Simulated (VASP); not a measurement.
# CoSi2: structure and properties in VASP, part 3 of 8

Wanted: the relaxed cell of CoSi2 and its properties. The start is a cell from a database of measured crystal structures.

VASP 6.6.1, plane waves and PAW; the level of theory is named at each step.

Still holding for the runs below: The k-mesh is coarse for a metal. A U on the itinerant d states of such a compound is hard to justify; it moves the bands at the Fermi level.

So far. Step 2 (Magnetic order: ferromagnetic): The moments fall under 0.1 μB, and the mesh shows no gap. Step 3 (Magnetic order: antiferromagnetic, q = (0, 0, 1/2)): The energy lies -0.4 meV an atom from the first pattern, a difference of sampling, since both runs hold the same state. The moments fall under 0.1 μB, and the mesh shows no gap.

**4. Magnetic order: antiferromagnetic, q = (1/2, 1/2, 0)**

Level of this step: PBE, DFT+U (Co d 4 eV), spin-polarised from an antiferromagnetic start; plane waves and PAW (Co, Si) (VASP).

Next, a pattern with opposite moments, which needs a doubled cell; q is given in the reciprocal vectors of the primitive cell.

INCAR

```
SYSTEM = CoSi2
PREC = Accurate
ENCUT = 400
EDIFF = 1E-06
NELM = 100
ISMEAR = 0
SIGMA = 0.05
LREAL = .FALSE.
ALGO = Normal
GGA = PE
NBANDS = 26
ISPIN = 2
MAGMOM = 2 -2 0 0 0 0
LDAU = .TRUE.
LDAUTYPE = 2
LDAUL = 2 -1
LDAUU = 4 0
LDAUJ = 0 0
LDAUPRINT = 1
LASPH = .TRUE.
LMAXMIX = 4
LORBIT = 11
LWAVE = .FALSE.
LCHARG = .FALSE.
KPAR = 8
ISIF = 2
```

POSCAR

```
CoSi2
1.0
    2.6825000000      2.6825000000      0.0000000000
   -2.6825000000      2.6825000000      0.0000000000
    0.0000000000      0.0000000000      5.3650000000
Co Si
2 4
Direct
    0.0000000000      0.0000000000      0.0000000000
    0.5000000000      0.5000000000      0.5000000000
    0.5000000000      0.0000000000      0.2500000000
    0.0000000000      0.5000000000      0.7500000000
    0.5000000000      0.0000000000      0.7500000000
    0.0000000000      0.5000000000      0.2500000000
```

KPOINTS

```
Automatic mesh
0
Gamma
6 6 4
0 0 0
```

Potentials, in the order of the species: Co and Si (PBE family, release 64).

Run with:

```console
$ mpirun -np 8 vasp_std
```

What it wrote:

```text
[... set-up lines as in an earlier step ...]
 entering main loop
       N       E                     dE             d eps       ncg     rms          rms(c)
DAV:   1     0.172554037721E+03    0.17255E+03   -0.11980E+04  3120   0.107E+03
DAV:   2    -0.208713630059E+02   -0.19343E+03   -0.18125E+03  3150   0.256E+02
DAV:   3    -0.322915647949E+02   -0.11420E+02   -0.11023E+02  3860   0.760E+01
DAV:   4    -0.325984084776E+02   -0.30684E+00   -0.30530E+00  3886   0.118E+01
DAV:   5    -0.326094590926E+02   -0.11051E-01   -0.11045E-01  4310   0.228E+00    0.198E+01
DAV:   6    -0.375172266483E+02   -0.49078E+01   -0.38873E+01  3674   0.105E+02    0.215E+01
DAV:   7    -0.314225505180E+02    0.60947E+01   -0.18114E+01  3774   0.891E+01    0.612E+00
DAV:   8    -0.316433454088E+02   -0.22079E+00   -0.25673E+00  4736   0.133E+01    0.347E+00
DAV:   9    -0.315964684378E+02    0.46877E-01   -0.30449E-01  4516   0.851E+00    0.127E+00
DAV:  10    -0.316020038500E+02   -0.55354E-02   -0.47128E-02  3972   0.179E+00    0.525E-01
DAV:  11    -0.316026275466E+02   -0.62370E-03   -0.60294E-03  4706   0.945E-01    0.243E-01
DAV:  12    -0.316033550536E+02   -0.72751E-03   -0.12897E-03  4404   0.575E-01    0.774E-02
DAV:  13    -0.316034624020E+02   -0.10735E-03   -0.26081E-04  4552   0.186E-01    0.324E-02
DAV:  14    -0.316034895005E+02   -0.27098E-04   -0.44459E-05  3492   0.624E-02    0.163E-02
DAV:  15    -0.316035010754E+02   -0.11575E-04   -0.15980E-05  3998   0.520E-02    0.102E-02
DAV:  16    -0.316035017056E+02   -0.63026E-06   -0.28475E-06  3176   0.182E-02
   1 F= -.31603502E+02 E0= -.31601547E+02  d E =-.391036E-02  mag=     0.0000
```

Run time: 30 s. Hardware: 8 MPI ranks of Intel Xeon Platinum 8259CL at 2.50GHz (Skylake/Cascade Lake), shared host; peak memory 1.9 GiB; 3.1 min of CPU time.

OUTCAR, selected parts (step 4):

```text
  LATTYP: Found a simple tetragonal cell.
 ALAT       =     3.7936278811
 C/A-ratio  =     1.4142135624

 Subroutine GETGRP returns: Found 16 space group operations
 (whereof 16 operations were pure point group operations)

The static configuration has the point symmetry D_4h.

 Found     30 irreducible k-points:

   k-points           NKPTS =     30   k-points in BZ     NKDIM =     30   number of bands    NBANDS=     26

   dimension x,y,z NGX =    28 NGY =   28 NGZ =   36
   dimension x,y,z NGXF=    56 NGYF=   56 NGZF=   72

   ENCUT  =  400.0 eV  29.40 Ry    5.42 a.u.   6.19  6.19  8.75*2*pi/ulx,y,z

   NELECT =      34.0000    total number of electrons

atom =   1  type =  1  l = 2

 onsite density matrix

spin component  1

  0.7455  0.0000 -0.0000 -0.0000 -0.0000
  0.0000  0.7505 -0.0000  0.0000  0.0000
 -0.0000 -0.0000  0.8278 -0.0000 -0.0000
 -0.0000  0.0000 -0.0000  0.7505  0.0000
 -0.0000  0.0000 -0.0000  0.0000  0.8356

spin component  2

  0.7455  0.0000 -0.0000 -0.0000 -0.0000
  0.0000  0.7505 -0.0000  0.0000  0.0000
 -0.0000 -0.0000  0.8277 -0.0000 -0.0000
 -0.0000  0.0000 -0.0000  0.7505  0.0000
 -0.0000  0.0000 -0.0000  0.0000  0.8356

 occupancies and eigenvectors

  o =  0.7455  v =  0.0000  0.0000  0.0000  0.0000  0.0000  1.0000  0.0000  0.0000  0.0000  0.0000      0.0000  0.0000  0.0000  0.0000  0.0000  0.0000  0.0000  0.0000  0.0000  0.0000
  o =  0.7455  v =  1.0000  0.0000  0.0000  0.0000  0.0000  0.0000  0.0000  0.0000  0.0000  0.0000      0.0000  0.0000  0.0000  0.0000  0.0000  0.0000  0.0000  0.0000  0.0000  0.0000
  o =  0.7505  v =  0.0000 -0.1612  0.0000 -0.9869  0.0000  0.0000  0.0000  0.0000  0.0000  0.0000      0.0000  0.0000  0.0000  0.0000  0.0000  0.0000  0.0000  0.0000  0.0000  0.0000
  o =  0.7505  v =  0.0000  0.9869 -0.0000 -0.1612  0.0000  0.0000  0.0000  0.0000  0.0000  0.0000      0.0000  0.0000  0.0000  0.0000  0.0000  0.0000  0.0000  0.0000  0.0000  0.0000
  o =  0.7505  v =  0.0000  0.0000  0.0000  0.0000  0.0000  0.0000  0.5464 -0.0000 -0.8376 -0.0000      0.0000  0.0000  0.0000  0.0000  0.0000  0.0000  0.0000  0.0000  0.0000  0.0000
  o =  0.7505  v =  0.0000  0.0000  0.0000  0.0000  0.0000  0.0000  0.8376  0.0000  0.5464 -0.0000      0.0000  0.0000  0.0000  0.0000  0.0000  0.0000  0.0000  0.0000  0.0000  0.0000
  o =  0.8277  v =  0.0000  0.0000  0.0000  0.0000  0.0000  0.0000 -0.0000  1.0000 -0.0000 -0.0000      0.0000  0.0000  0.0000  0.0000  0.0000  0.0000  0.0000  0.0000  0.0000  0.0000
  o =  0.8278  v =  0.0000  0.0000  1.0000  0.0000  0.0000  0.0000  0.0000  0.0000  0.0000  0.0000      0.0000  0.0000  0.0000  0.0000  0.0000  0.0000  0.0000  0.0000  0.0000  0.0000
  o =  0.8356  v =  0.0000  0.0000  0.0000  0.0000  0.0000  0.0000 -0.0000 -0.0000  0.0000 -1.0000      0.0000  0.0000  0.0000  0.0000  0.0000  0.0000  0.0000  0.0000  0.0000  0.0000
  o =  0.8356  v =  0.0000  0.0000  0.0000 -0.0000 -1.0000  0.0000  0.0000  0.0000  0.0000  0.0000      0.0000  0.0000  0.0000  0.0000  0.0000  0.0000  0.0000  0.0000  0.0000  0.0000

atom =   2  type =  1  l = 2

 onsite density matrix

spin component  1

  0.7455 -0.0000 -0.0000  0.0000  0.0000
 -0.0000  0.7505 -0.0000  0.0000  0.0000
 -0.0000 -0.0000  0.8277  0.0000 -0.0000
  0.0000  0.0000  0.0000  0.7505 -0.0000
  0.0000  0.0000 -0.0000 -0.0000  0.8356

spin component  2

  0.7455 -0.0000 -0.0000  0.0000  0.0000
 -0.0000  0.7505 -0.0000  0.0000  0.0000
 -0.0000 -0.0000  0.8278  0.0000 -0.0000
  0.0000  0.0000  0.0000  0.7505 -0.0000
  0.0000  0.0000 -0.0000 -0.0000  0.8356

 occupancies and eigenvectors

  o =  0.7455  v =  1.0000  0.0000  0.0000  0.0000  0.0000  0.0000  0.0000  0.0000  0.0000  0.0000      0.0000  0.0000  0.0000  0.0000  0.0000  0.0000  0.0000  0.0000  0.0000  0.0000
  o =  0.7455  v =  0.0000  0.0000  0.0000  0.0000  0.0000  1.0000  0.0000  0.0000  0.0000  0.0000      0.0000  0.0000  0.0000  0.0000  0.0000  0.0000  0.0000  0.0000  0.0000  0.0000
  o =  0.7505  v =  0.0000  0.0000  0.0000  0.0000  0.0000  0.0000 -0.9637  0.0000  0.2670  0.0000      0.0000  0.0000  0.0000  0.0000  0.0000  0.0000  0.0000  0.0000  0.0000  0.0000
  o =  0.7505  v =  0.0000  0.0000  0.0000  0.0000  0.0000  0.0000  0.2670  0.0000  0.9637  0.0000      0.0000  0.0000  0.0000  0.0000  0.0000  0.0000  0.0000  0.0000  0.0000  0.0000
  o =  0.7505  v =  0.0000 -0.9030 -0.0000  0.4297  0.0000  0.0000  0.0000  0.0000  0.0000  0.0000      0.0000  0.0000  0.0000  0.0000  0.0000  0.0000  0.0000  0.0000  0.0000  0.0000
  o =  0.7505  v =  0.0000  0.4297  0.0000  0.9030 -0.0000  0.0000  0.0000  0.0000  0.0000  0.0000      0.0000  0.0000  0.0000  0.0000  0.0000  0.0000  0.0000  0.0000  0.0000  0.0000
  o =  0.8277  v =  0.0000  0.0000 -1.0000  0.0000  0.0000  0.0000  0.0000  0.0000  0.0000  0.0000      0.0000  0.0000  0.0000  0.0000  0.0000  0.0000  0.0000  0.0000  0.0000  0.0000
  o =  0.8278  v =  0.0000  0.0000  0.0000  0.0000  0.0000  0.0000 -0.0000 -1.0000  0.0000  0.0000      0.0000  0.0000  0.0000  0.0000  0.0000  0.0000  0.0000  0.0000  0.0000  0.0000
  o =  0.8356  v =  0.0000 -0.0000 -0.0000  0.0000 -1.0000  0.0000  0.0000  0.0000  0.0000  0.0000      0.0000  0.0000  0.0000  0.0000  0.0000  0.0000  0.0000  0.0000  0.0000  0.0000
  o =  0.8356  v =  0.0000  0.0000  0.0000  0.0000  0.0000  0.0000 -0.0000 -0.0000  0.0000 -1.0000      0.0000  0.0000  0.0000  0.0000  0.0000  0.0000  0.0000  0.0000  0.0000  0.0000

 E-fermi :   9.9103

 spin component 1
 k-point     1 :       0.0000    0.0000    0.0000
  band No.  band energies     occupation
    ...
     11       7.5760      1.00000
     12       7.7740      1.00000
     13       7.7822      1.00000
     14       7.7822      1.00000
     15       8.0958      1.00000
     16      10.6456      0.00000
     17      11.3916      0.00000
     18      12.7611      0.00000
     19      13.2562      0.00000
     20      13.2562      0.00000
    ...

 k-point     2 :       0.1667    0.0000    0.0000
  band No.  band energies     occupation
    ...
     11       7.5811      1.00000
     12       7.6626      1.00000
     13       7.8730      1.00000
     14       8.2677      1.00000
     15       8.3190      1.00000
     16      10.6480      0.00000
     17      11.0906      0.00000
     18      11.6460      0.00000
     19      12.0499      0.00000
     20      13.1909      0.00000
    ...

 k-point     3 :       0.3333    0.0000    0.0000
  band No.  band energies     occupation
    ...
     13       8.1691      1.00000
     14       8.3518      1.00000
     15       8.9318      1.00000
     16       8.9865      1.00000
     17       9.6180      1.00000
     18      11.5932      0.00000
     19      11.9014      0.00000
     20      13.0335      0.00000
     21      13.2140      0.00000
     22      13.5365      0.00000
    ...

 k-point     4 :       0.5000    0.0000    0.0000
  band No.  band energies     occupation
    ...
     12       7.2960      1.00000
     13       8.0395      1.00000
     14       8.0396      1.00000
     15       8.7294      1.00000
     16       8.7297      1.00000
     17      10.0893      0.00000
     18      10.0894      0.00000
     19      12.3247      0.00000
     20      12.3247      0.00000
     21      14.0415      0.00000
    ...

  Total       -2.4614725     -2.4614725     -3.0709988      0.0000000      0.0000000      0.0000000
  in kB      -51.0771193    -51.0771193    -63.7251766      0.0000000      0.0000000      0.0000000
  external PRESSURE =     -55.2931384 kB  Pullay stress =       0.0000000 kB

  energy-cutoff  :      400.00
  volume of cell :       77.21
      direct lattice vectors                 reciprocal lattice vectors
     2.682500000  2.682500000  0.000000000     0.186393290  0.186393290  0.000000000
    -2.682500000  2.682500000  0.000000000    -0.186393290  0.186393290  0.000000000
     0.000000000  0.000000000  5.365000000     0.000000000  0.000000000  0.186393290

 POSITION                                       TOTAL-FORCE (eV/Angst)
 -----------------------------------------------------------------------------------
      0.00000      0.00000      0.00000         0.000000     -0.000000     -0.000000
      0.00000      2.68250      2.68250        -0.000000      0.000000      0.000000
      1.34125      1.34125      1.34125         0.000000     -0.000000      0.000000
     -1.34125      1.34125      4.02375         0.000000     -0.000000     -0.000000
      1.34125      1.34125      4.02375         0.000000     -0.000000     -0.000000
     -1.34125      1.34125      1.34125         0.000000     -0.000000     -0.000000
 -----------------------------------------------------------------------------------
    total drift:                               -0.000000      0.000000      0.000000

  FREE ENERGIE OF THE ION-ELECTRON SYSTEM (eV)
  ---------------------------------------------------
  free  energy   TOTEN  =       -31.6035017056 eV

  energy  without entropy=      -31.5995913456  energy(sigma->0) =      -31.60154653

 total charge
# of ion       s       p       d       tot
------------------------------------------
    1        0.522   0.685   7.776   8.983
    2        0.522   0.685   7.776   8.983
    3        0.718   0.860   0.000   1.578
    4        0.718   0.860   0.000   1.578
    5        0.718   0.860   0.000   1.578
    6        0.718   0.860   0.000   1.578
--------------------------------------------------
tot          3.915   4.810  15.552  24.277

 magnetization (x)
# of ion       s       p       d       tot
------------------------------------------
    1       -0.000   0.000  -0.000  -0.000
    2        0.000  -0.000   0.000   0.000
    3        0.000   0.000   0.000   0.000
    4        0.000   0.000   0.000   0.000
    5        0.000   0.000   0.000   0.000
    6        0.000   0.000   0.000   0.000
--------------------------------------------------
tot          0.000   0.000   0.000   0.000

[... 6 further parts left out ...]
```

At this level the cell is under a tension of 5.5 GPa, so at these settings it is away from equilibrium.

Numbers from this step:

```yaml
scf_cycles: 16
irreducible_k_points: 30
symmetry_operations: 16
free_energy_toten: -31.60 eV
energy_at_zero_smearing: -31.60 eV
fermi_energy: 9.910 eV
pressure: -5.529 GPa
```

The energy lies +4.6 meV an atom from the first pattern, a difference of sampling, since both runs hold the same state. The moments fall under 0.1 μB, and the mesh shows no gap.

**5. The orders side by side**

This step: collinear orders at PBE, DFT+U (Co d 4 eV); plane waves and PAW (VASP 6.6.1).

This step runs nothing: it gathers the runs above.

Patterns, by row:

```tsv
start	atoms	energy less that of the first (meV/atom)	largest site moment (μB)	end state
ferromagnetic	3	0	0	non-magnetic
antiferromagnetic, q = (0, 0, 1/2)	6	-0.4	0	non-magnetic
antiferromagnetic, q = (1/2, 1/2, 0)	6	4.6	0	non-magnetic
```

All patterns lost their moments. Runs that ended non-magnetic differ by up to 5.0 meV an atom among themselves, which is the error from the unlike meshes of the cells. The session goes on with moments started at or near zero.

(Part 3 of 8 ends here.)

[Lines on the potential files, build, host, timing and source positions are cut from VASP's logs without a mark.]

[Logs are printed without paths, hosts, clocks, repeated set-up lines and the standing remarks that a program may print on its own settings, such as how far it seeks lower states.]

[Hosts, paths, dates, database ids (printed as entryN), source tags and the programs' standing remarks are cut or masked in the printed files.]

[A measured line is paired with the nearest computed mode of its activity, which favours agreement.]

[In band tables of VASP the shares of atoms and orbitals are scaled to a sum of 1 inside the atoms' spheres.]
